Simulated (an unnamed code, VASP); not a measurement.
# WSeS: VASP beside the unnamed code

One calculation is typed for both programs; each brings its own data sets. How far apart do they land? The cell is taken from a series of runs on this material, whose earlier steps may have relaxed, scaled, displaced or heated it; both programs get it as it stands.

Program: the unnamed code. Level of theory: plane waves, with VASP 6.6.1 beside it; HSE06. Results are calculated unless marked as measured.

**1. The structure**

The cell holds 3 atoms: 1 W, 1 S and 1 Se. Cell: a = 3.221 Å, b = 3.221 Å, c = 29.700 Å, α = 90.0°, β = 90.0°, γ = 120.0°. Vacuum lies along c.

**2. The unnamed code: single point, HSE06**

The unnamed code runs on its PAW soft_1 files.

A single point takes one fixed geometry, so differences don't come from the geometry; what else differs is listed under the comparison.

Input file input.yaml:

```yaml
crystal:
  lattice:
    - [3.221401309, 0.0, 0.0]
    - [-1.6107006545, 2.7898153694, 0.0]
    - [0.0, 0.0, 29.7]
  atoms:
    - { symbol: W, position: [0.3333333333, 0.6666666667, 0.5029550782] }
    - { symbol: S, position: [0.6666666667, 0.3333333333, 0.5548972988] }
    - { symbol: Se, position: [0.6666666667, 0.3333333333, 0.4451027012] }
  periodic: [true, true, false]
kpoints:
  mp_grid: { grid: [6, 6, 1] }
  band_path:
    path:
      - [0.0, 0.0, 0.0]
      - [0.5, 0.0, 0.0]
      - [0.3333333333, 0.3333333333, 0.0]
      - [0.1666666667, 0.1666666667, 0.0]
    npoints: 1
hamiltonian:
  xc: hse06
  pseudopotentials: { kind: paw, paw: { folder: soft_1 } }
scf:
  occupations: { method: fixed }
  n_extra_bands: 5
output:
  eigenvalues: true
  write_density: true
  write_potential: true
  elf: true
  volumetric_format: npy
```

Launch:

```
> dft run input.yaml --threads 4 --pin off --max-ram 17510MiB --backend cpu --events-out ev --progress --plain --runs-dir out
```

Numbers of over 12 decimals in the logs are rounded to 6 here.

What it wrote:

```text
scf.n_extra_bands = 5 over 18 filled bands (N_el = 36.0): the run solves 23 bands
Engine: dft, aarch64-unknown-linux-gnu
Pseudopotentials: kind: paw
Pseudopotential: W, paw, valence charge 14, recommended cutoff 420 eV (normal), soft_1/W.paw
Pseudopotential: S, paw, valence charge 6, recommended cutoff 420 eV (normal), soft_1/S.paw
Pseudopotential: Se, paw, valence charge 16, recommended cutoff 420 eV (normal), soft_1/Se.paw
Functional definition: HSE06
  parameter a = 0.25
  parameter omega = 0.11/bohr
  exchange = pbe_x - a*pbe_x_sr(omega) + a*exact_x_sr(omega)
  correlation = pbe_c
davidson cushion auto → on  (no smearing: the cushion is to keep the highest requested band from converging to the state above it; pin scf.eigensolver.cushion to override)
Crystal: 3 atoms, lattice volume = 266.917 Å³
Basis set: ecut = 420 eV, 5307 PW (Γ)
Bands: 23, of which v1, the nominal top of the filled ones, is band 18 counted from 1 (17 counted from 0)
Symmetry: 6 space group operations
Space group: P3m1 (ITA 156), of the structure as read, at distance tolerance 6.4e-5 Å
k-points: 7 of 36 (time reversal used)
Non-local potential: W, projectors of the file, l = 0: 3, l = 1: 2, l = 2: 2, l = 3: 1
Non-local potential: S, projectors of the file, l = 0: 2, l = 1: 2, l = 2: 1
Non-local potential: Se, projectors of the file, l = 0: 2, l = 1: 2, l = 2: 3, l = 3: 1
PAW form: soft (Blöchl's): semilocal exchange-correlation on the pseudo side does not see the compensation charge
PAW frozen core: W, regenerated for the run's functional, and the local potential with it (the file was generated under x = pbe(κ = 0.804, μ = 0.219515), c = pbe(β = 0.066725))
PAW frozen core: S, regenerated for the run's functional, and the local potential with it (the file was generated under x = pbe(κ = 0.804, μ = 0.219515), c = pbe(β = 0.066725))
PAW frozen core: Se, regenerated for the run's functional, and the local potential with it (the file was generated under x = pbe(κ = 0.804, μ = 0.219515), c = pbe(β = 0.066725))
PAW one-centre angular grid: W, 590 points (default); XC on 64 Gauss nodes
PAW one-centre angular grid: S, 110 points (default); XC on 64 Gauss nodes
PAW one-centre angular grid: Se, 590 points (default); XC on 64 Gauss nodes
Initial density: superposition of atomic densities (neutral atoms: chi_scale 0, normalization atom)
Initial wavefunctions: pseudopotential atomic-orbital guess
Functional: x = pbe(κ = 0.804, μ = 0.219515), c = pbe(β = 0.066725), warm-up for x = pbe(κ = 0.804, μ = 0.219515) + 0.25 (exact − pbe) at short range (hse, ω = 0.207870 Å⁻¹), c = pbe(β = 0.066725); HSE06 as pw.x's `hse` composes it (authors' and Libxc's form: `xc: wpbeh`)
iter 1 solved again at ethr=4.10e-3 eV; its pass at ethr=1.00e-1 eV (dr2=1.48e0 eV) is discarded
SCF iter   1: F=—  HF=-16759.513151 eV  |F-HF|=—  |Δ(HF+E_count)|=         —  Δρ=1.95e-2  dr2=1.55e0  ethr=4.10e-3  ⟨swp⟩=5.4  Hψ=927  notcnv=0
preconditioner: auto → none  [insulator: Δε(μ)=1.792 eV  Ē_g=9.412 eV  n_scr=18 (ndim 8)  ℏωp=9.6 eV  f_vac=0.757]
SCF iter   2: F=—  HF=-16759.750636 eV  |F-HF|=—  |Δ(HF+E_count)|=   2.37e-1  Δρ=1.49e-2  dr2=7.21e0  ethr=4.10e-3  ⟨swp⟩=6.4  Hψ=492  notcnv=0  defer=3  recentre
SCF iter   3: F=—  HF=-16759.407728 eV  |F-HF|=—  |Δ(HF+E_count)|=   3.43e-1  Δρ=1.30e-2  dr2=2.67e0  ethr=4.10e-3  ⟨swp⟩=5.1  Hψ=458  notcnv=0  defer=1
iter 4 solved again at ethr=1.37e-4 eV; its pass at ethr=4.10e-3 eV (dr2=4.95e-2 eV) is discarded
SCF iter   4: F=—  HF=-16759.118903 eV  |F-HF|=—  |Δ(HF+E_count)|=   2.89e-1  Δρ=5.02e-3  dr2=4.95e-2  ethr=1.37e-4  ⟨swp⟩=4.4  Hψ=830  notcnv=0  defer=1
SCF iter   5: F=—  HF=-16759.116912 eV  |F-HF|=—  |Δ(HF+E_count)|=   1.99e-3  Δρ=3.01e-3  dr2=2.76e-2  ethr=1.37e-4  ⟨swp⟩=3.0  Hψ=402  notcnv=0
SCF iter   6: F=—  HF=-16759.113956 eV  |F-HF|=—  |Δ(HF+E_count)|=   2.96e-3  Δρ=9.33e-4  dr2=4.20e-3  ethr=7.66e-5  ⟨swp⟩=2.1  Hψ=358  notcnv=0
SCF iter   7: F=-16759.113086 eV  HF=-16759.113291 eV  |F-HF|=2.05e-4  |Δ(HF+E_count)|=   6.65e-4  Δρ=3.03e-4  dr2=3.05e-4  ethr=1.17e-5  ⟨swp⟩=3.7  Hψ=441  notcnv=0
SCF 1 stopped early in 7 iterations: F = -16759.113086 eV  dr2 = 3.05e-4
  greatest PAW one-centre occupation: 1.000 electrons in one spin orbital (limit 2), on the Se atom at site 2 (counted from 0), in its partial waves of l = 2
Initial density: handed on by an earlier stage of this run
Initial wavefunctions: those handed on with the density
Functional: x = pbe(κ = 0.804, μ = 0.219515) + 0.25 (exact − pbe) at short range (hse, ω = 0.207870 Å⁻¹), c = pbe(β = 0.066725); HSE06 as pw.x's `hse` composes it (authors' and Libxc's form: `xc: wpbeh`)
Exchange kernel: α = 0.2500, screened, ω = 0.2079 Å⁻¹, Wigner–Seitz truncation, v(0) = 1044.7655 eV·Å³, q-mesh 6×6×1, nearest image of the exchange supercell L = 19.33 Å, pair-density grid 15×15×125, without the augmentation charges, whose exchange is taken in its separable form by FFT convolution over the k-point mesh (sized by the pseudopotential files, 20×20×200 at the most), smooth part of the exact exchange by density-matrix convolution
Frozen-core exchange: fock
SCF iter   1: F=—  HF=-16762.059420 eV  |F-HF|=—  |Δ(HF+E_count)|=         —  Δρ=3.56e-3  dr2=7.01e-2  ethr=8.48e-6  ⟨swp⟩=11.9  Hψ=779  notcnv=0
preconditioner: auto → none  [insulator: Δε(μ)=2.304 eV  Ē_g=10.465 eV  n_scr=18 (ndim 8)  ℏωp=9.6 eV  f_vac=0.763]
[...]
SCF iter   4: F=—  HF=-16762.047512 eV  |F-HF|=—  |Δ(HF+E_count)|=   6.46e-3  Δρ=4.37e-4  dr2=5.50e-4  ethr=7.20e-6  ⟨swp⟩=3.4  Hψ=456  notcnv=0  defer=1
SCF iter   5: F=—  HF=-16762.047359 eV  |F-HF|=—  |Δ(HF+E_count)|=   1.53e-4  Δρ=1.30e-4  dr2=6.84e-5  ethr=1.46e-6  ⟨swp⟩=3.0  Hψ=383  notcnv=0
SCF iter   6: F=—  HF=-16762.047357 eV  |F-HF|=—  |Δ(HF+E_count)|=   1.39e-6  Δρ=2.61e-5  dr2=4.24e-5  ethr=1.22e-7  ⟨swp⟩=4.0  Hψ=525  notcnv=0
SCF iter   7: F=—  HF=-16762.047591 eV  |F-HF|=—  |Δ(HF+E_count)|=   2.34e-4  Δρ=1.19e-4  dr2=1.07e-4  ethr=2.94e-9  ⟨swp⟩=6.4  Hψ=697  notcnv=0  defer=4
SCF iter   8: F=-16762.047571 eV  HF=-16762.047572 eV  |F-HF|=6.86e-7  |Δ(HF+E_count)|=   1.93e-5  Δρ=1.39e-5  dr2=2.64e-6  ethr=2.94e-9  ⟨swp⟩=5.1  Hψ=620  notcnv=0
SCF 2 stopped early in 8 iterations: F = -16762.047571 eV  dr2 = 2.64e-6
hybrid outer 1: dexx = +8.283e-3 eV, tail = 6.49e-5 eV
Exchange kernel: α = 0.2500, screened, ω = 0.2079 Å⁻¹, Wigner–Seitz truncation, v(0) = 1044.7655 eV·Å³, q-mesh 6×6×1, nearest image of the exchange supercell L = 19.33 Å, pair-density grid 15×15×125, without the augmentation charges, whose exchange is taken in its separable form by FFT convolution over the k-point mesh (sized by the pseudopotential files, 20×20×200 at the most), smooth part of the exact exchange by density-matrix convolution
Frozen-core exchange: fock
SCF iter   1: F=—  HF=-16762.047774 eV  |F-HF|=—  |Δ(HF+E_count)|=         —  Δρ=2.61e-5  dr2=8.17e-7  ethr=9.01e-7  ⟨swp⟩=3.6  Hψ=373  notcnv=0
preconditioner: auto → none  [insulator: Δε(μ)=2.307 eV  Ē_g=10.422 eV  n_scr=18 (ndim 8)  ℏωp=9.6 eV  f_vac=0.763]
SCF iter   2: F=—  HF=-16762.047775 eV  |F-HF|=—  |Δ(HF+E_count)|=   6.39e-7  Δρ=1.20e-5  dr2=1.97e-7  ethr=2.16e-9  ⟨swp⟩=5.0  Hψ=583  notcnv=0  defer=3
SCF iter   3: F=—  HF=-16762.047774 eV  |F-HF|=—  |Δ(HF+E_count)|=   3.97e-8  Δρ=3.99e-6  dr2=1.29e-7  ethr=4.34e-10  ⟨swp⟩=3.9  Hψ=493  notcnv=0
SCF iter   4: F=—  HF=-16762.047774 eV  |F-HF|=—  |Δ(HF+E_count)|=   1.96e-8  Δρ=2.73e-6  dr2=3.52e-7  ethr=2.45e-10  ⟨swp⟩=4.3  Hψ=438  notcnv=0  recentre
SCF iter   5: F=-16762.047774 eV  HF=-16762.047774 eV  |F-HF|=1.42e-8  |Δ(HF+E_count)|=   3.27e-8  Δρ=1.24e-6  dr2=5.52e-8  ethr=2.45e-10  ⟨swp⟩=4.0  Hψ=418  notcnv=0
SCF 3 converged in 5 iterations: F = -16762.047774 eV  dr2 = 5.52e-8
hybrid outer 2: dexx = +4.235e-7 eV, tail = 1.31e-7 eV, Δε = 1.70e-3 eV (about 1.37e-4 eV left of the loop's levels)
NSCF: frozen V_eff on 4 k-points
WARN: The output density's exchange-correlation potential varies sharply where the density is thin. Do not read a vacuum level from v_tot or v_xc, or from such a field of the output density. On a cell that repeats whose density bears no net charge and no dipole along the vacuum's axis use v_es (v_loc + v_h of the components); under efield.dipole_correction with no amplitude use v_es + v_field, which holds any externa [...]
hybrid SCF converged: 2 outer / 13 inner (+7 warm-up), last move |dexx| = 4.24e-7 eV, tail = 1.31e-7 eV
Stability not checked: this state was not tested for a lower state beside it, because the functional holds exact exchange (a hybrid, or Hartree-Fock), whose exchange loop this test does not read (fock_operator; see scf.lower_state_search)
Free energy (F): -16762.047775 eV
Frozen-core exchange: fock
Harris-Foulkes:  -16762.047775 eV  (|F-HF|=1.42e-8)
Internal energy: -16762.047775 eV  (E = F + TS)
E sigma→0 (E₀):  -16762.047775 eV
Fermi energy:    -5.789074 eV
--- Per-component energies (eV) ---
  E_band       = -1229.831710
  E_kinetic    = 636.238345
  E_local      = -80751.397540  (includes V_loc(G=0)·N_el)
  E_nonlocal   = -345.177955
  E_hartree    = 40038.409835
  E_xc         = -353.498782
  E_vxc        = -323.178667  (∫ρ·V_xc dr)
  E_exx        = -120.236159  (= α·E_x^exact, valence–valence)
  E_paw        = -11283.858125  (= ΣΔE_a)
  E_vpaw       = -282.667705  (= ΣTr[D̂ρ^β])
  E_aug_tail   = -0.000222  (compensation charges beyond the density's cutoff)
  E_ewald      = 35421.560486
  E_core_change = -4.087659  (= ΣΔE_core)
  E_smearing   = -0.000000  (= −TS)
  E_closure    = -0.000000  (closes the sum)
  Σ components = -16762.047775   (vs F -16762.047775, Δ=3.64e-12)
--- Band table (eV; the first three rows and the last of 7) ---
  k-point 0: bands = [... 14 lower, -8.4547, -7.1749, -7.1749, -5.9793, -2.1101, -2.1101, -1.8948, -1.8948, ... 1 higher]
  k-point 1: bands = [... 14 lower, -8.5900, -7.6569, -7.4811, -6.2848, -2.9930, -2.3800, -2.2720, -1.3559, ... 1 higher]
  k-point 2: bands = [... 14 lower, -9.0747, -8.1505, -7.2768, -7.1462, -2.8871, -2.6589, -1.4675, -0.5141, ... 1 higher]
  k-point 6: bands = [... 14 lower, -10.1410, -9.5687, -8.5720, -5.7891, -3.4827, -2.0008, -1.1952, 0.5311, ... 1 higher]
  the weakly bound empty levels are not read free of the cell's end (exact_exchange)
```

Elapsed: 63 s, on 4 threads of Arm Neoverse V1, shared host; peak memory 3.4 GiB.

The column dr2 measures how far the density is from self-consistency, as an energy; F and HF (Harris–Foulkes) agree once it is small.

**3. VASP: single point, HSE06**

The same cell, functional and mesh now go to VASP, with its own data sets.

Lines of VASP's logs that name or quote its potential files are left out.

The run reads the wave functions of an earlier VASP run, which isn't shown here.

Input file INCAR:

```
SYSTEM = WSeS
PREC = Accurate
ENCUT = 400
EDIFF = 1E-06
NELM = 100
ISMEAR = 0
SIGMA = 0.01
LREAL = .FALSE.
ALGO = Normal
LHFCALC = .TRUE.
AEXX = 0.25
GGA = PE
HFSCREEN = 0.208
LASPH = .TRUE.
NBANDS = 15
PRECFOCK = Fast
LORBIT = 11
LWAVE = .FALSE.
LCHARG = .FALSE.
KPAR = 4
NCORE = 2
ISIF = 2
LDIPOL = .TRUE.
IDIPOL = 3
DIPOL = 0.5 0.5 0.501
LVHAR = .TRUE.
```

Input file POSCAR:

```
WSeS
1.0
    3.2214013090      0.0000000000      0.0000000000
   -1.6107006545      2.7898153694      0.0000000000
    0.0000000000      0.0000000000     29.7000000000
W S Se
1 1 1
Direct
    0.3333333333      0.6666666667      0.5029550782
    0.6666666667      0.3333333333      0.5548972988
    0.6666666667      0.3333333333      0.4451027012
```

Input file KPOINTS:

```
Automatic mesh
0
Gamma
6 6 1
0 0 0
```

Potentials, in the order of the species: W, S and Se (PBE family, release 64).

Launch:

```
> mpirun -np 8 vasp_std
```

What it wrote:

```text
[banner, memory and clock lines left out]
running    8 mpi-ranks, on    1 nodes
 distrk:  each k-point on    2 cores,    4 groups
 distr:  one band on    2 cores,    1 groups

 POSCAR found type information on POSCAR W S Se
 POSCAR found :  3 types and       3 ions
 LDA part: xc-table for (Slater+PW92), standard interpolation
 found WAVECAR, reading the header
 POSCAR, INCAR and KPOINTS ok, starting setup
 FFT: planning ... GRIDC
 FFT: planning ... GRID_SOFT
 FFT: planning ... GRID
 reading WAVECAR
 the WAVECAR file was read successfully
 initial charge from wavefunction
 entering main loop
       N       E                     dE             d eps       ncg     rms          rms(c)
DAV:   1    -0.270350410672E+02   -0.27035E+02   -0.95645E-01   280   0.120E+01    0.845E+00
DAV:   2    -0.270264976324E+02    0.85434E-02   -0.31048E-02   266   0.131E+00    0.481E+00
DAV:   3    -0.270265576258E+02   -0.59993E-04   -0.77067E-03   287   0.593E-01    0.281E+00
DAV:   4    -0.270255219381E+02    0.10357E-02   -0.15959E-03   273   0.308E-01    0.173E+00
DAV:   5    -0.270254759728E+02    0.45965E-04   -0.69405E-04   294   0.162E-01    0.101E+00
DAV:   6    -0.270254193866E+02    0.56586E-04   -0.11926E-04   280   0.932E-02    0.555E-01
DAV:   7    -0.270254173044E+02    0.20822E-05   -0.38427E-05   280   0.401E-02    0.324E-01
DAV:   8    -0.270254168360E+02    0.46841E-06   -0.56827E-06   280   0.192E-02
   1 F= -.27025417E+02 E0= -.27025417E+02  d E =-.109433E-40
```

Parts of OUTCAR (step 3):

```text
ion  position               nearest neighbor table
   1  0.333  0.667  0.503-   2 2.42   2 2.42   2 2.42   3 2.53   3 2.53   3 2.53
   2  0.667  0.333  0.555-   1 2.42   1 2.42   1 2.42
   3  0.667  0.333  0.445-   1 2.53   1 2.53   1 2.53

  LATTYP: Found a hexagonal cell.
 ALAT       =     3.2214013090
 C/A-ratio  =     9.2195902190

 Subroutine GETGRP returns: Found  6 space group operations
 (whereof  6 operations were pure point group operations)

The static configuration has the point symmetry C_3v.

 Found      7 irreducible k-points:

   k-points           NKPTS =      7   k-points in BZ     NKDIM =     36   number of bands    NBANDS=     15

   dimension x,y,z NGX =    24 NGY =   24 NGZ =  196
   dimension x,y,z NGXF=    48 NGYF=   48 NGZF=  392

   ENCUT  =  400.0 eV  29.40 Ry    5.42 a.u.   5.25  5.25 48.43*2*pi/ulx,y,z

   NELECT =      18.0000    total number of electrons

 k-points in reciprocal lattice and weights: Automatic mesh
   0.00000000  0.00000000  0.00000000       0.028
   0.16666667  0.00000000  0.00000000       0.167
   0.33333333 -0.00000000  0.00000000       0.167
   0.50000000  0.00000000  0.00000000       0.083
   0.16666667  0.16666667  0.00000000       0.167
   0.33333333  0.16666667  0.00000000       0.333
   0.33333333  0.33333333  0.00000000       0.056

  exchange ACFDT corr.  =         0.00000000  see jH, gK, PRB 81, 115126

 dipolmoment           0.000000      0.000000      0.043286 electrons x Angstroem

 average (electrostatic) potential at core
       1 -44.7109       2 -91.0514       3 -57.7525

 E-fermi :  -3.3940

 k-point     1 :       0.0000    0.0000    0.0000
  band No.  band energies     occupation
    ...
      5      -6.5459      2.00000
      6      -6.1308      2.00000
      7      -4.8759      2.00000
      8      -4.8759      2.00000
      9      -3.7033      2.00000
     10       0.1920      0.00000
     11       0.1920      0.00000
     12       0.4072      0.00000
     13       0.4072      0.00000
     14       1.6011      0.00000
    ...

 k-point     2 :       0.1667    0.0000    0.0000
  band No.  band energies     occupation
    ...
      5      -6.8334      2.00000
      6      -6.2729      2.00000
      7      -5.3622      2.00000
      8      -5.1667      2.00000
      9      -4.0058      2.00000
     10      -0.6965      0.00000
     11      -0.0835      0.00000
     12       0.0184      0.00000
     13       0.9332      0.00000
     14       2.2481      0.00000
    ...

 k-point     3 :       0.3333   -0.0000    0.0000
  band No.  band energies     occupation
    ...
      5      -8.4163      2.00000
      6      -6.7610      2.00000
      7      -5.8403      2.00000
      8      -4.9619      2.00000
      9      -4.8528      2.00000
     10      -0.6079      0.00000
     11      -0.3898      0.00000
     12       0.8299      0.00000
     13       1.7556      0.00000
     14       3.5377      0.00000
    ...

  Total       -1.0334026     -1.0334026     -1.9732875      0.0000000      0.0000000      0.0000000
  in kB       -6.2030232     -6.2030232    -11.8447039      0.0000000      0.0000000      0.0000000
  external PRESSURE =      -8.0835834 kB  Pullay stress =       0.0000000 kB

  energy-cutoff  :      400.00
  volume of cell :      266.92
      direct lattice vectors                 reciprocal lattice vectors
     3.221401309  0.000000000  0.000000000     0.310423913  0.179223330  0.000000000
    -1.610700654  2.789815369  0.000000000     0.000000000  0.358446660  0.000000000
     0.000000000  0.000000000 29.700000000     0.000000000  0.000000000  0.033670034

 POSITION                                       TOTAL-FORCE (eV/Angst)
 -----------------------------------------------------------------------------------
     -0.00000      1.85988     14.93777         0.000000      0.000000     -0.109199
      1.61070      0.92994     16.48045        -0.000000      0.000000     -0.538125
      1.61070      0.92994     13.21955        -0.000000     -0.000000      0.647324
 -----------------------------------------------------------------------------------
    total drift:                               -0.000000     -0.000000     -0.001923

  FREE ENERGIE OF THE ION-ELECTRON SYSTEM (eV)
  ---------------------------------------------------
  free  energy   TOTEN  =       -27.0254168360 eV

  energy  without entropy=      -27.0254168360  energy(sigma->0) =      -27.02541684

 vacuum level on the upper side and lower side of the slab         2.718         1.846

 total charge
# of ion       s       p       d       tot
------------------------------------------
    1        0.631   0.686   4.405   5.722
    2        1.352   2.360   0.000   3.712
    3        1.490   2.391   0.071   3.951
--------------------------------------------------
tot          3.472   5.437   4.476  13.385

[... 3 further parts left out ...]
```

This run has no spin polarisation, so a moment on W, if there is one, isn't seen. The data set W keeps the semicore shell frozen, which is cheaper and a little less accurate.

**4. Side by side**

Known differences besides the potentials themselves: exact exchange at q = 0 is treated differently, which shows on coarse meshes; VASP keeps PBE cores, the unnamed code makes them for the functional; fixed occupations in the unnamed code, narrow Gaussian smearing in VASP; the unnamed code cuts the interaction across the vacuum, VASP repeats the sheet with a dipole correction (LDIPOL); the data sets hold 36 valence electrons in the unnamed code (on its PAW soft_1 files) and 18 in VASP; the cutoff is 420 eV in the unnamed code and 400 eV in VASP; VASP takes a coarser grid for exact exchange (PRECFOCK = Fast). Total energies have different zeros and are not compared.

Compared:

```tsv
quantity	unnamed code	VASP	difference
gap on the k mesh (eV)	2.306	2.285	+0.021
```

A gap on the mesh is an upper bound, since the band edges may lie between its points; neither run holds spin-orbit coupling, which can move the band edges of a compound of W. Where the cell holds vacuum, a pressure given here is an average over it and none of the material.

**5. Outcome**

| Item | Value |
| --- | --- |
| difference in gap on the k mesh (single point, HSE06) | 0.021 eV |

**Reading.** The difference in gap on the k mesh is 0.021 eV (single point, HSE06), within the 0.08 eV picked in this series as the mark of a large difference. The data sets hold unlike numbers of valence electrons (36 in the unnamed code and 18 in VASP), so part of the differences may come from the potentials. Such differences can come from data sets, numerical settings and the points named under the comparisons, not from the functional's error against experiment.

[Lines on the potential files, build, host, timing and source positions are cut from VASP's logs without a mark.]

[Logs are printed without paths, hosts, clocks, repeated set-up lines and the standing remarks that a program may print on its own settings, such as how far it seeks lower states.]

[Hosts, paths, dates, database ids (printed as entryN), source tags and the programs' standing remarks are cut or masked in the printed files.]

[VASP runs that did not converge can be left out without a line of their own.]
